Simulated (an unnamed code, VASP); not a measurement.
## Cross-check of CF4 (CF4 molecule) between VASP and the unnamed code

Aim: how closely do two programs agree when they are given the same cell, functional and k mesh? Of the first pair: The structure shown is the start of the unnamed-code relaxation below; VASP solves that cell, so the two are compared at the walk's first step.

Method: plane waves, with VASP 6.6.1 beside it; HSE06, in the unnamed code.

## (1) The structure

The cell holds 5 atoms: 1 C and 4 F. Its edges and angles: a = 11.000 Å, b = 11.500 Å, c = 12.000 Å, α = 90.0°, β = 90.0°, γ = 90.0°. Vacuum lies along a, b and c.

## (2) the unnamed code: relaxation, HSE06

The unnamed code runs on its default PAW (the set named soft_2) files.

The two programs are compared at the cell with which this relaxation starts, whose forces are those of its first step.

File input.yaml:

```yaml
crystal:
  lattice:
    - [11.0, 0.0, 0.0]
    - [0.0, 11.5, 0.0]
    - [0.0, 0.0, 12.0]
  atoms:
    - { symbol: C, position: [0.5, 0.5, 0.5] }
    - { symbol: F, position: [0.5701477444, 0.5670960967, 0.5643022131] }
    - { symbol: F, position: [0.4298522556, 0.4329039033, 0.5643022131] }
    - { symbol: F, position: [0.4298522556, 0.5670960967, 0.4356977869] }
    - { symbol: F, position: [0.5701477444, 0.4329039033, 0.4356977869] }
basis:
  ecutwfc: 420
  xc_grid: 2
hamiltonian:
  xc: hse06
kpoints:
  mp_grid: { grid: [1, 1, 1] }
scf:
  occupations: { method: fixed }
  max_iter: 150
output:
  forces: true
relax:
  f_tol: 0.01
  max_steps: 60
checkpoint:
  write: "../hse06.run"
  compress: false
  write_wavefunctions: false
  write_every: 100000
```

Command:

```
$ dft run input.yaml --threads 4 --pin off --max-ram 5652MiB --backend cpu --events-out ev --progress --plain --runs-dir out
```

Numbers of over 12 decimals in the logs are rounded to 6 here.

Output:

```text
exact exchange: scf.exx.singularity resolves to wigner_seitz, which cuts the screened interaction at the faces of the exchange supercell's Wigner-Seitz cell, so that each pair interacts once, at the shortest of its separations (the periodic images that this leaves out come, for a point-like exchange hole, to about 0.002 eV on a filled level). The cut falls within the interaction's reach, and what an exchange supercel [...]
Engine: dft, aarch64-unknown-linux-gnu
Pseudopotentials: kind: paw
Pseudopotential: C, paw, valence charge 4, recommended cutoff 420 eV (normal), C.paw
Pseudopotential: F, paw, valence charge 7, recommended cutoff 420 eV (normal), F.paw
Functional definition: HSE06
  parameter a = 0.25
  parameter omega = 0.11/bohr
  exchange = pbe_x - a*pbe_x_sr(omega) + a*exact_x_sr(omega)
  correlation = pbe_c
davidson cushion auto → on  (no smearing: the cushion is to keep the highest requested band from converging to the state above it; pin scf.eigensolver.cushion to override)
Crystal: 5 atoms, lattice volume = 1518.000 Å³
Basis set: ecut = 420 eV, 29699 PW (Γ), exchange–correlation on 150×160×162 points (8 copies of the dense FFT grid, shifted against one another)
Bands: 21, of which v1, the nominal top of the filled ones, is band 16 counted from 1 (15 counted from 0)
Symmetry: 4 space group operations
Space group: P222 (ITA 16), of the structure as read, at distance tolerance 1.1e-4 Å
k-points: 1
Non-local potential: C, projectors of the file, l = 0: 2, l = 1: 2, l = 2: 1
Non-local potential: F, projectors of the file, l = 0: 2, l = 1: 2, l = 2: 1
PAW form: soft (Blöchl's): semilocal exchange-correlation on the pseudo side does not see the compensation charge
PAW frozen core: C, regenerated for the run's functional, and the local potential with it (the file was generated under x = pbe(κ = 0.804, μ = 0.219515), c = pbe(β = 0.066725))
PAW frozen core: F, regenerated for the run's functional, and the local potential with it (the file was generated under x = pbe(κ = 0.804, μ = 0.219515), c = pbe(β = 0.066725))
PAW one-centre angular grid: C, 110 points (default); XC on 64 Gauss nodes
PAW one-centre angular grid: F, 110 points (default); XC on 64 Gauss nodes
Initial density: superposition of atomic densities (neutral atoms: chi_scale 0, normalization atom), corrected by the library's trained network
Initial wavefunctions: pseudopotential atomic-orbital guess
Functional: x = pbe(κ = 0.804, μ = 0.219515), c = pbe(β = 0.066725), warm-up for x = pbe(κ = 0.804, μ = 0.219515) + 0.25 (exact − pbe) at short range (hse, ω = 0.207870 Å⁻¹), c = pbe(β = 0.066725); HSE06 as pw.x's `hse` composes it (authors' and Libxc's form: `xc: wpbeh`)
SCF iter   1: F=—  HF=-3482.694446 eV  |F-HF|=—  |Δ(HF+E_count)|=         —  Δρ=7.93e-4  dr2=5.22e-3  ethr=1.77e-3  ⟨swp⟩=20.0  Hψ=144  notcnv=1
preconditioner: auto → none  [insulator: Δε(μ)=9.832 eV  Ē_g=13.414 eV  n_scr=80 (ndim 8)  ℏωp=4.7 eV  f_vac=0.926]
SCF iter   2: F=—  HF=-3482.698041 eV  |F-HF|=—  |Δ(HF+E_count)|=   3.60e-3  Δρ=4.52e-4  dr2=1.81e-3  ethr=1.63e-5  ⟨swp⟩=5.0  Hψ=83  notcnv=0  defer=4
SCF iter   3: F=—  HF=-3482.698224 eV  |F-HF|=—  |Δ(HF+E_count)|=   1.83e-4  Δρ=2.13e-4  dr2=2.20e-4  ethr=5.67e-6  ⟨swp⟩=5.0  Hψ=69  notcnv=0  defer=4
SCF iter   4: F=—  HF=-3482.699516 eV  |F-HF|=—  |Δ(HF+E_count)|=   1.29e-3  Δρ=6.46e-5  dr2=8.02e-5  ethr=6.86e-7  ⟨swp⟩=5.0  Hψ=79  notcnv=0  defer=5
SCF iter   5: F=—  HF=-3482.699521 eV  |F-HF|=—  |Δ(HF+E_count)|=   5.34e-6  Δρ=4.70e-5  dr2=3.91e-5  ethr=2.50e-7  ⟨swp⟩=3.0  Hψ=52  notcnv=0  defer=5
iter 6 solved again at ethr=1.14e-8 eV; its pass at ethr=1.22e-7 eV (dr2=3.64e-6 eV) is discarded
SCF iter   6: F=—  HF=-3482.699522 eV  |F-HF|=—  |Δ(HF+E_count)|=   1.01e-6  Δρ=1.64e-5  dr2=2.87e-6  ethr=1.14e-8  ⟨swp⟩=5.0  Hψ=136  notcnv=0  defer=5
[...]
SCF iter   3: F=-3481.977273 eV  HF=-3481.977273 eV  |F-HF|=1.32e-8  |Δ(HF+E_count)|=   1.13e-6  Δρ=1.56e-6  dr2=1.94e-8  ethr=7.83e-10  ⟨swp⟩=5.0  Hψ=79  notcnv=0  defer=5
SCF 7 converged in 3 iterations: F = -3481.977273 eV  dr2 = 1.94e-8
  Residual-converged pass: ⟨swp⟩=3.0  Hψ=51  notcnv=0  max |occ|·‖R‖ = 3.2e-6 eV (tolerance 5.3e-6 eV)  dr2=1.96e-8  dr2_onsite=1.71e-9  max |Δocc| = 0.0e0
hybrid outer 2: dexx = +1.068e-6 eV, tail = 5.46e-8 eV, Δε = 1.35e-3 eV (about 4.33e-5 eV left of the loop's levels), ΔF = 3.57e-2 eV/Å (tail 2.89e-3)
relax step   3: F+E_penalty+E_count = -3481.97727269 eV  Δ(F+E_penalty+E_count) = -6.322e-3 eV  max|allowed force component| = 2.301e-2 eV/Å  Δτ_max = 0.0080 Å  (9 SCF iters, dr2 threshold 4.02e-6 eV, accepted)
[...]
relax step   4: F+E_penalty+E_count = -3481.97727270 eV  Δ(F+E_penalty+E_count) = -1.372e-8 eV  max|allowed force component| = 2.226e-2 eV/Å  Δτ_max = 0.0000 Å  (4 SCF iters, accepted)
[...]
relax step   5: F+E_penalty+E_count = -3481.97732192 eV  Δ(F+E_penalty+E_count) = -4.921e-5 eV  max|allowed force component| = 6.847e-4 eV/Å  Δτ_max = 0.0006 Å  (8 SCF iters, accepted)
hybrid SCF converged: 2 outer / 8 inner (+0 warm-up), last move |dexx| = 5.59e-9 eV, tail = 5.38e-9 eV
Stability not checked: this state was not tested for a lower state beside it, because the functional holds exact exchange (a hybrid, or Hartree-Fock), whose exchange loop this test does not read (fock_operator; see scf.lower_state_search)
Free energy (F): -3481.977322 eV
Frozen-core exchange: fock
Harris-Foulkes:  -3481.977322 eV  (|F-HF|=9.48e-9)
Internal energy: -3481.977322 eV  (E = F + TS)
E sigma→0 (E₀):  -3481.977322 eV
Fermi energy:    -11.926498 eV
--- Per-component energies (eV) ---
  E_band       = -637.017688
  E_kinetic    = 920.021408
  E_local      = -8657.632869  (includes V_loc(G=0)·N_el)
  E_nonlocal   = 312.971225
  E_hartree    = 3800.067176
  E_xc         = -291.069526
  E_vxc        = -368.343811  (∫ρ·V_xc dr)
  E_exx        = -114.891159  (= α·E_x^exact, valence–valence)
  E_paw        = -859.106968  (= ΣΔE_a)
  E_vpaw       = -214.392246  (= ΣTr[D̂ρ^β])
  E_aug_tail   = 0.008072  (compensation charges beyond the density's cutoff)
  E_ewald      = 1407.793329
  E_core_change = -0.138010  (= ΣΔE_core)
  E_smearing   = -0.000000  (= −TS)
  E_closure    = 0.000001  (closes the sum)
  Σ components = -3481.977322   (vs F -3481.977322, Δ=-4.55e-13)
--- Forces (eV/Å), atoms counted from 1 ---
  atom   1  C      0.00000000     0.00000000     0.00000000
  atom   2  F      0.00060145     0.00068474     0.00056984
  atom   3  F     -0.00060145    -0.00068474     0.00056984
  atom   4  F     -0.00060145     0.00068474    -0.00056984
  atom   5  F      0.00060145    -0.00068474    -0.00056984
  max |Σ_I F_I| component: 0.00e0 eV/Å
--- Band table (eV) ---
  k-point 0: bands = [... 12 lower, -13.1055, -11.9266, -11.9266, -11.9265, -0.0897, 0.9946, 1.0244]
  guard bands above this table: 2 of the run's 21 bands. The solve was not asked for them (output.publish_guard_bands: true or output.eigenvalues: true publishes all)
--- Relaxed structure (5 steps of the walk, 5 accepted, 0 SCFs on fresh bases) ---
  F+E_penalty+E_count = -3481.97732192 eV   max|allowed force component| = 6.847e-4 eV/Å
  atoms:
    - { symbol: C, position: [0.5, 0.5, 0.5] }
    - { symbol: F, position: [0.569105, 0.566098, 0.563346] }
    - { symbol: F, position: [0.430895, 0.433902, 0.563346] }
    - { symbol: F, position: [0.430895, 0.566098, 0.436654] }
    - { symbol: F, position: [0.569105, 0.433902, 0.436654] }
```

Wall time 27 s (4 threads of Arm Neoverse V1, shared host); peak memory 1.1 GiB.

Reading the cycles: dr2 is the Hartree energy of the density residual (eV), the measure of convergence; HF is the Harris–Foulkes estimate of the energy, which meets the free energy F at convergence.

## (3) VASP: single point, HSE06, start cell, pair 1

The same cell, functional and mesh now go to VASP, with its own data sets.

Lines of VASP's logs that name or quote its potential files are left out.

The run reads the wave functions of an earlier VASP run, which isn't shown here.

File INCAR:

```
SYSTEM = CF4
PREC = Accurate
ENCUT = 1010
EDIFF = 1E-06
NELM = 100
ISMEAR = 0
SIGMA = 0.01
LREAL = .FALSE.
ALGO = Normal
LHFCALC = .TRUE.
AEXX = 0.25
GGA = PE
HFSCREEN = 0.208
LASPH = .TRUE.
NBANDS = 22
PRECFOCK = Fast
LORBIT = 11
LWAVE = .FALSE.
LCHARG = .FALSE.
ISIF = 2
```

File POSCAR:

```
CF4
1.0
   11.0000000000      0.0000000000      0.0000000000
    0.0000000000     11.5000000000      0.0000000000
    0.0000000000      0.0000000000     12.0000000000
C F
1 4
Direct
    0.5000000000      0.5000000000      0.5000000000
    0.5701477273      0.5670960870      0.5643022500
    0.4298522727      0.4329039130      0.5643022500
    0.4298522727      0.5670960870      0.4356977500
    0.5701477273      0.4329039130      0.4356977500
```

File KPOINTS:

```
Automatic mesh
0
Gamma
1 1 1
0 0 0
```

Potentials, in the order of the species: C_h and F_h (PBE family, release 64).

Command:

```
$ export OMP_NUM_THREADS=3
$ mpirun -np 1 vasp_gam
```

Output:

```text
[banner, memory and clock lines left out]
running    1 mpi-ranks, on    1 nodes
 distrk:  each k-point on    1 cores,    1 groups
 distr:  one band on    1 cores,    1 groups
 Offloading initialized ...    1 GPUs detected
 POSCAR found type information on POSCAR C F
 POSCAR found :  2 types and       5 ions
 LDA part: xc-table for (Slater+PW92), standard interpolation
 found WAVECAR, reading the header
 POSCAR, INCAR and KPOINTS ok, starting setup
 FFT: planning ... GRIDC
 FFT: planning ... GRID_SOFT
 FFT: planning ... GRID
 reading WAVECAR
 the WAVECAR file was read successfully
 initial charge from wavefunction
 entering main loop
       N       E                     dE             d eps       ncg     rms          rms(c)
DAV:   1    -0.337442099272E+02   -0.33744E+02   -0.13378E+00    64   0.125E+01    0.929E-01
DAV:   2    -0.337436365387E+02    0.57339E-03   -0.74541E-02    50   0.255E+00    0.623E-01
DAV:   3    -0.337405019284E+02    0.31346E-02   -0.24422E-02    64   0.869E-01    0.403E-01
DAV:   4    -0.337403084170E+02    0.19351E-03   -0.18037E-03    66   0.342E-01    0.249E-01
DAV:   5    -0.337399223435E+02    0.38607E-03   -0.31183E-04    64   0.202E-01    0.130E-01
DAV:   6    -0.337398171837E+02    0.10516E-03   -0.10689E-04    44   0.106E-01    0.691E-02
DAV:   7    -0.337397897550E+02    0.27429E-04   -0.17196E-05    58   0.390E-02    0.399E-02
DAV:   8    -0.337397936522E+02   -0.38972E-05   -0.78530E-06    44   0.213E-02    0.238E-02
DAV:   9    -0.337398091180E+02   -0.15466E-04   -0.29346E-06    36   0.142E-02    0.141E-02
DAV:  10    -0.337398267830E+02   -0.17665E-04   -0.11375E-06    34   0.920E-03    0.828E-03
DAV:  11    -0.337398432658E+02   -0.16483E-04   -0.10038E-06    28   0.548E-03    0.522E-03
DAV:  12    -0.337398575383E+02   -0.14273E-04   -0.45521E-07    28   0.437E-03    0.340E-03
DAV:  13    -0.337398691149E+02   -0.11577E-04   -0.37800E-07    34   0.364E-03    0.236E-03
DAV:  14    -0.337398782757E+02   -0.91608E-05   -0.30308E-07    28   0.334E-03    0.174E-03
[...]
DAV:  27    -0.337399435144E+02   -0.22133E-05   -0.74694E-09    28   0.432E-04    0.262E-04
DAV:  28    -0.337399454826E+02   -0.19681E-05   -0.58467E-09    34   0.394E-04    0.235E-04
DAV:  29    -0.337399472392E+02   -0.17566E-05   -0.49513E-09    28   0.347E-04    0.211E-04
DAV:  30    -0.337399488095E+02   -0.15703E-05   -0.39602E-09    34   0.323E-04    0.190E-04
DAV:  31    -0.337399502110E+02   -0.14015E-05   -0.34614E-09    34   0.287E-04    0.171E-04
DAV:  32    -0.337399514609E+02   -0.12499E-05   -0.28090E-09    34   0.274E-04    0.154E-04
DAV:  33    -0.337399525740E+02   -0.11131E-05   -0.25057E-09    28   0.246E-04    0.139E-04
DAV:  34    -0.337399535684E+02   -0.99442E-06   -0.20436E-09    34   0.237E-04
   1 F= -.33739954E+02 E0= -.33739954E+02  d E =-.351458-104
```

(Continued in part 2 of 2.)

[Lines on the potential files, build, host, timing and source positions are cut from VASP's logs without a mark.]

[Logs are printed without paths, hosts, clocks, repeated set-up lines and the standing remarks that a program may print on its own settings, such as how far it seeks lower states.]

[Hosts, paths, dates, database ids (printed as entryN), source tags and the programs' standing remarks are cut or masked in the printed files.]

[VASP runs that did not converge can be left out without a line of their own.]
